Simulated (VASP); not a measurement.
# AlHSeF₂: constrained RPA: how the levels kept from screening move one pair's Coulomb integrals

AlHSeF₂, molecule in box, 5 atoms in the cell. PBE, constrained RPA for the effective Coulomb interaction; PAW potentials F_GW, Al_GW, Se_GW, H_GW (PBE set).

Room added around the molecule (Å): 8; Target states: HOMO and LUMO; Empty bands asked for: 378; Cutoff of the response function (eV): 80.

## Input

INCAR.step1:
```
  ENCUT = 490
  PREC = Accurate
  ISMEAR = -1
  SIGMA = 0.02
  LASPH = T
  EDIFF = 1E-7
  GGA = PE
  ALGO = Normal
  NELM = 150
  LWAVE = T
  LCHARG = F
```

INCAR.step2, as INCAR.step1 but for:
```
- NELM = 150
+ NELM = 40
+ NELMIN = 12
+ NBANDS = 390
+ LOPTICS = T
```

INCAR.step3:
```
  ENCUT = 490
  PREC = Accurate
  ISMEAR = -1
  SIGMA = 0.02
  LASPH = T
  GGA = PE
  ALGO = CRPA
  NBANDS = 392
  ENCUTGW = 80
  PRECFOCK = Fast
  LOCALIZED_BASIS = BLOCH
  LWAVE = F
  LCHARG = F
  NTARGET_STATES = 12 13
```

INCAR.step4, as INCAR.step3 but for:
```
+ NCRPA_BANDS = 12 13
```

INCAR.step5 to INCAR.step6 change the same tag again: NCRPA_BANDS = 11 12 13 14, 10 11 12 13 14 15.

KPOINTS:
```
k-points
0
Gamma
  1 1 1
```

POSCAR:
```
AlHSeF2
1.0
   10.5300000000      0.0000000000      0.0000000000
    0.0000000000     10.2800000000      0.0000000000
    0.0000000000      0.0000000000     11.6300000000
F Al Se H
2 1 1 1
Direct
    0.5813532800      0.4703793800      0.6559673200
    0.6202136800      0.3890758800      0.4267239900
    0.5421035200      0.4776751000      0.5199656000
    0.3797863200      0.6109241200      0.4639381000
    0.3986752100      0.5699221800      0.3440326800
```

Commands (each step's output is kept before the next begins):
```
cat potpaw_PBE.64/F_GW/POTCAR potpaw_PBE.64/Al_GW/POTCAR potpaw_PBE.64/Se_GW/POTCAR potpaw_PBE.64/H_GW/POTCAR > POTCAR
cp INCAR.step1 INCAR
mpirun -np 4 vasp_std > vasp.out
cp INCAR.step2 INCAR
mpirun -np 4 vasp_std > vasp.out
cp INCAR.step3 INCAR
mpirun -np 4 vasp_std > vasp.out
rm WFULL*.tmp
cp INCAR.step4 INCAR
mpirun -np 4 vasp_std > vasp.out
rm WFULL*.tmp
cp INCAR.step5 INCAR
mpirun -np 4 vasp_std > vasp.out
rm WFULL*.tmp
cp INCAR.step6 INCAR
mpirun -np 4 vasp_std > vasp.out
```

## Result

- Smallest screened Coulomb mean in the table (eV): 6.14
- Largest (eV): 6.24

The same integrals with different levels kept from screening:

| Transitions left out of the screening | Number of target states | Screened Coulomb mean (eV) | Screened exchange between states (eV) | Bare exchange between states (eV) |
|---|---|---|---|---|
| nothing | 2 | 6.14 | 0.13 | 0.20 |
| HOMO and LUMO (bands 12 to 13) | 2 | 6.15 | 0.15 | 0.20 |
| HOMO-1 to LUMO+1 (bands 11 to 14) | 2 | 6.18 | 0.15 | 0.20 |
| HOMO-2 to LUMO+2 (bands 10 to 15) | 2 | 6.24 | 0.15 | 0.20 |

Target levels:

| Band | Energy (eV) | Occupation |
|---|---|---|
| 12 | -6.30 | 1.00 |
| 13 | -1.80 | 0.00 |

VASP 6.6.1 took 211 s on 4 cores (AMD EPYC 7R43 (Zen 3)), a shared host.
